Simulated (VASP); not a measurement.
Method: PBE GGA, VASP's PBE PAW potentials (set 64) (plane waves; VASP).

VASP input:

### INCAR
```
! general
SYSTEM  = NaNbO3
PREC    = Accurate
ENCUT   = 520
LREAL   = .FALSE.
LASPH   = .TRUE.

! electronic loop
EDIFF   = 1E-6   ! SCF stop (eV)
NELM    = 100   ! most electronic steps
ALGO    = Normal   ! blocked Davidson
LMAXMIX = 4

! smearing
ISMEAR  = 0   ! Gaussian
SIGMA   = 0.05

! functional
GGA     = PE

! ions
IBRION  = 2   ! conjugate gradients
NSW     = 40
ISIF    = 2
EDIFFG  = -0.01

! output
LWAVE   = .FALSE.
LCHARG  = .FALSE.
```

**KPOINTS**
```
Automatic mesh
0
Gamma
4 4 4
0 0 0
```

**POSCAR**
```
NaNbO3
4.009340
  1.0000000000   0.0000000000   0.0000000000
  0.0000000000   1.0000000000   0.0000000000
  0.0000000000   0.0000000000   1.0000000000
Na Nb O
1 1 3
direct
  0.0299301132   0.0124708805   0.0000000000
  0.5000000000   0.5000000000   0.5000000000
  0.5000000000   0.5000000000   0.0000000000
  0.0000000000   0.5000000000   0.5000000000
  0.5000000000   0.0000000000   0.5000000000
```

POTCAR, in this order: Na_pv Nb_sv O (PBE.64 set). Program: vasp_std.

The run wrote:

File OUTCAR:
```
 ion  position               nearest neighbor table
   1  0.030  0.012  0.000-
   2  0.500  0.500  0.500-   3 2.00   4 2.00   5 2.00   3 2.00   5 2.00   4 2.00
   3  0.500  0.500  0.000-   2 2.00   2 2.00
   4  0.000  0.500  0.500-   2 2.00   2 2.00
   5  0.500  0.000  0.500-   2 2.00   2 2.00
  LATTYP: Found a simple cubic cell.
 ALAT       =     4.0093400000
 Subroutine PRICEL returns:
 Original cell was already a primitive cell.
 Subroutine GETGRP returns: Found  2 space group operations
The static configuration has the point symmetry C_1h.
The dynamic configuration has the point symmetry C_1h.
 Subroutine INISYM returns: Found  2 space group operations
 Subroutine IBZKPT returns following result:
 Found     30 irreducible k-points:

 Following reciprocal coordinates:
            Coordinates               Weight
  0.000000  0.000000  0.000000      1.000000
  0.250000  0.000000  0.000000      2.000000
  0.000000  0.250000  0.000000      2.000000
  0.000000  0.000000  0.250000      2.000000
  0.500000  0.000000  0.000000      1.000000
  0.000000  0.500000  0.000000      1.000000
...
```

File OSZICAR:
```
...
DAV:   4    -0.389821792445E+02    0.15114E-03   -0.10170E-03  2158   0.342E-01    0.325E-02
DAV:   5    -0.389821860028E+02   -0.67583E-05   -0.15605E-04  1773   0.105E-01    0.172E-02
DAV:   6    -0.389821869209E+02   -0.91814E-06   -0.11951E-05  2094   0.312E-02    0.106E-02
DAV:   7    -0.389821872990E+02   -0.37813E-06   -0.32632E-06  1435   0.205E-02
  23 F= -.38982187E+02 E0= -.38982187E+02  d E =-.745419E-02
       N       E                     dE             d eps       ncg     rms          rms(c)
DAV:   1    -0.389830703842E+02   -0.88346E-03   -0.13804E+00  1380   0.869E+00    0.123E-01
DAV:   2    -0.389854731075E+02   -0.24027E-02   -0.26015E-02  1704   0.152E+00    0.704E-02
DAV:   3    -0.389854530950E+02    0.20012E-04   -0.80758E-04  2071   0.230E-01    0.428E-02
DAV:   4    -0.389854165288E+02    0.36566E-04   -0.19235E-04  1965   0.129E-01    0.969E-03
DAV:   5    -0.389854187966E+02   -0.22678E-05   -0.31757E-05  1797   0.473E-02    0.713E-03
DAV:   6    -0.389854187599E+02    0.36685E-07   -0.94840E-07  1234   0.893E-03
  24 F= -.38985419E+02 E0= -.38985419E+02  d E =-.323146E-02
       N       E                     dE             d eps       ncg     rms          rms(c)
DAV:   1    -0.389758921846E+02    0.95266E-02   -0.74323E+00  1380   0.203E+01    0.299E-01
DAV:   2    -0.389897000614E+02   -0.13808E-01   -0.15021E-01  1713   0.358E+00    0.168E-01
DAV:   3    -0.389895965850E+02    0.10348E-03   -0.46633E-03  2070   0.549E-01    0.103E-01
DAV:   4    -0.389893790476E+02    0.21754E-03   -0.11168E-03  1907   0.327E-01    0.231E-02
DAV:   5    -0.389893926072E+02   -0.13560E-04   -0.18289E-04  1821   0.115E-01    0.168E-02
DAV:   6    -0.389893930342E+02   -0.42694E-06   -0.72094E-06  1991   0.216E-02
  25 F= -.38989393E+02 E0= -.38989393E+02  d E =-.720574E-02
       N       E                     dE             d eps       ncg     rms          rms(c)
DAV:   1    -0.389902239153E+02   -0.83131E-03   -0.14169E+00  1380   0.854E+00    0.107E-01
DAV:   2    -0.389927205636E+02   -0.24966E-02   -0.26828E-02  1562   0.150E+00    0.573E-02
DAV:   3    -0.389927415740E+02   -0.21010E-04   -0.81119E-04  2122   0.234E-01    0.368E-02
DAV:   4    -0.389927210937E+02    0.20480E-04   -0.13051E-04  1834   0.122E-01    0.917E-03
DAV:   5    -0.389927221559E+02   -0.10622E-05   -0.24531E-05  1799   0.419E-02    0.591E-03
DAV:   6    -0.389927221925E+02   -0.36621E-07   -0.14648E-06  1147   0.137E-02
  26 F= -.38992722E+02 E0= -.38992722E+02  d E =-.332916E-02
       N       E                     dE             d eps       ncg     rms          rms(c)
DAV:   1    -0.389715632392E+02    0.21159E-01   -0.12835E+01  1380   0.260E+01    0.327E-01
DAV:   2    -0.389982033046E+02   -0.26640E-01   -0.28608E-01  1529   0.465E+00    0.178E-01
DAV:   3    -0.389985059077E+02   -0.30260E-03   -0.88745E-03  2113   0.749E-01    0.118E-01
DAV:   4    -0.389982777103E+02    0.22820E-03   -0.12388E-03  1816   0.403E-01    0.280E-02
DAV:   5    -0.389982923072E+02   -0.14597E-04   -0.22678E-04  1859   0.123E-01    0.178E-02
DAV:   6    -0.389982919742E+02    0.33299E-06   -0.15702E-05  1998   0.433E-02    0.949E-03
DAV:   7    -0.389982924836E+02   -0.50936E-06   -0.44430E-06  1565   0.182E-02
  27 F= -.38998292E+02 E0= -.38998292E+02  d E =-.889945E-02
       N       E                     dE             d eps       ncg     rms          rms(c)
DAV:   1    -0.389965658756E+02    0.17261E-02   -0.11421E+00  1380   0.767E+00    0.956E-02
DAV:   2    -0.389985810740E+02   -0.20152E-02   -0.21641E-02  1534   0.134E+00    0.515E-02
DAV:   3    -0.389985990686E+02   -0.17995E-04   -0.66369E-04  2114   0.212E-01    0.329E-02
DAV:   4    -0.389985826203E+02    0.16448E-04   -0.10378E-04  1826   0.109E-01    0.808E-03
DAV:   5    -0.389985835983E+02   -0.97790E-06   -0.19944E-05  1822   0.377E-02    0.524E-03
DAV:   6    -0.389985836342E+02   -0.35900E-07   -0.10025E-06  1044   0.115E-02
  28 F= -.38998584E+02 E0= -.38998584E+02  d E =-.919060E-02
       N       E                     dE             d eps       ncg     rms          rms(c)
DAV:   1    -0.389968798817E+02    0.17037E-02   -0.19093E+00  1380   0.971E+00    0.134E-01
DAV:   2    -0.389999651446E+02   -0.30853E-02   -0.34859E-02  1720   0.168E+00    0.105E-01
DAV:   3    -0.389999908037E+02   -0.25659E-04   -0.11279E-03  1947   0.259E-01    0.684E-02
DAV:   4    -0.389999701593E+02    0.20644E-04   -0.15237E-04  2039   0.122E-01    0.155E-02
DAV:   5    -0.389999721585E+02   -0.19993E-05   -0.17102E-05  1919   0.337E-02    0.756E-03
DAV:   6    -0.389999723263E+02   -0.16772E-06   -0.11274E-06  1128   0.102E-02
  29 F= -.38999972E+02 E0= -.38999972E+02  d E =-.138869E-02
       N       E                     dE             d eps       ncg     rms          rms(c)
DAV:   1    -0.389999046053E+02    0.67553E-04   -0.73277E-02  1380   0.190E+00    0.264E-02
DAV:   2    -0.390000181915E+02   -0.11359E-03   -0.12835E-03  1762   0.326E-01    0.206E-02
DAV:   3    -0.390000190850E+02   -0.89346E-06   -0.39399E-05  1958   0.483E-02    0.135E-02
DAV:   4    -0.390000184799E+02    0.60509E-06   -0.50363E-06  1716   0.214E-02
  30 F= -.39000018E+02 E0= -.39000018E+02  d E =-.143485E-02
       N       E                     dE             d eps       ncg     rms          rms(c)
DAV:   1    -0.389989477664E+02    0.10713E-02   -0.47454E-01  1380   0.625E+00    0.108E-01
DAV:   2    -0.390005379488E+02   -0.15902E-02   -0.17814E-02  1522   0.126E+00    0.714E-02
DAV:   3    -0.390005477541E+02   -0.98053E-05   -0.51330E-04  2168   0.203E-01    0.460E-02
DAV:   4    -0.390005327608E+02    0.14993E-04   -0.90707E-05  2036   0.109E-01    0.956E-03
DAV:   5    -0.390005333661E+02   -0.60531E-06   -0.14363E-05  1775   0.333E-02    0.568E-03
DAV:   6    -0.390005333831E+02   -0.16994E-07   -0.81822E-07  1124   0.101E-02
  31 F= -.39000533E+02 E0= -.39000533E+02  d E =-.514903E-03
       N       E                     dE             d eps       ncg     rms          rms(c)
DAV:   1    -0.390005334327E+02   -0.66536E-07   -0.95359E-05  1478   0.896E-02    0.146E-03
DAV:   2    -0.390005337467E+02   -0.31401E-06   -0.36708E-06  1520   0.187E-02
  32 F= -.39000534E+02 E0= -.39000534E+02  d E =-.515267E-03
       N       E                     dE             d eps       ncg     rms          rms(c)
DAV:   1    -0.390003831812E+02    0.15025E-03   -0.78433E-02  1540   0.250E+00    0.459E-02
DAV:   2    -0.390006423088E+02   -0.25913E-03   -0.29134E-03  1654   0.497E-01    0.317E-02
DAV:   3    -0.390006408286E+02    0.14802E-05   -0.77154E-05  2138   0.759E-02    0.199E-02
DAV:   4    -0.390006373842E+02    0.34444E-05   -0.15182E-05  1887   0.421E-02    0.375E-03
DAV:   5    -0.390006375961E+02   -0.21188E-06   -0.29982E-06  1712   0.137E-02
  33 F= -.39000638E+02 E0= -.39000638E+02  d E =-.103849E-03
       N       E                     dE             d eps       ncg     rms          rms(c)
DAV:   1    -0.390006345220E+02    0.28622E-05   -0.13649E-03  1540   0.330E-01    0.641E-03
DAV:   2    -0.390006391978E+02   -0.46759E-05   -0.51937E-05  1717   0.660E-02    0.434E-03
DAV:   3    -0.390006391766E+02    0.21261E-07   -0.96530E-07  1260   0.976E-03
  34 F= -.39000639E+02 E0= -.39000639E+02  d E =-.105430E-03
       N       E                     dE             d eps       ncg     rms          rms(c)
DAV:   1    -0.390006379035E+02    0.12943E-05   -0.21276E-02  1380   0.107E+00    0.174E-02
DAV:   2    -0.390006671277E+02   -0.29224E-04   -0.36213E-04  1796   0.178E-01    0.136E-02
DAV:   3    -0.390006659627E+02    0.11650E-05   -0.11609E-05  1958   0.252E-02    0.909E-03
DAV:   4    -0.390006650402E+02    0.92254E-06   -0.36526E-06  1485   0.154E-02
  35 F= -.39000665E+02 E0= -.39000665E+02  d E =-.258636E-04
```

File OUTCAR:
```
------------------------ aborting loop because EDIFF is reached ----------------------------------------
  FORCE on cell =-STRESS in cart. coord.  units (eV):
  Direction    XX          YY          ZZ          XY          YZ          ZX
  --------------------------------------------------------------------------------------
  Total       -0.1195373     -0.1895830     -2.2653497      0.3376119      0.0000000      0.0000000
  in kB       -2.9716338     -4.7129329    -56.3154009      8.3928541      0.0000000      0.0000000
  external PRESSURE =     -21.3333225 kB  Pullay stress =       0.0000000 kB
  volume of cell :       64.45
      direct lattice vectors                 reciprocal lattice vectors
     4.009340000  0.000000000  0.000000000     0.249417610  0.000000000  0.000000000
     0.000000000  4.009340000  0.000000000     0.000000000  0.249417610  0.000000000
     0.000000000  0.000000000  4.009340000     0.000000000  0.000000000  0.249417610
 POSITION                                       TOTAL-FORCE (eV/Angst)
 -----------------------------------------------------------------------------------
      0.19504      0.16026      0.00000        -0.006120      0.006535      0.000000
      2.10013      2.08875      2.00467         0.005594     -0.005866      0.000000
      1.94425      1.93777      0.00000         0.004134      0.005341      0.000000
      3.96718      1.92872      2.00467        -0.001885     -0.000792      0.000000
      1.93675      3.95786      2.00467        -0.001723     -0.005219      0.000000
 -----------------------------------------------------------------------------------
    total drift:                               -0.000953     -0.000006      0.000001
  FREE ENERGIE OF THE ION-ELECTRON SYSTEM (eV)
  ---------------------------------------------------
  free  energy   TOTEN  =       -39.0006650402 eV

  energy  without entropy=      -39.0006650402  energy(sigma->0) =      -39.00066504

 reached required accuracy - stopping structural energy minimisation
```
(Selected blocks of OUTCAR.)

The structure comes from a computed database's NaNbO3 entry (Pm-3m); how it stands against other phases isn't given here. This run relaxes the ions in a fixed cell. It ends in space group Pm. Symmetry was kept, so distortions that lower it aren't found.
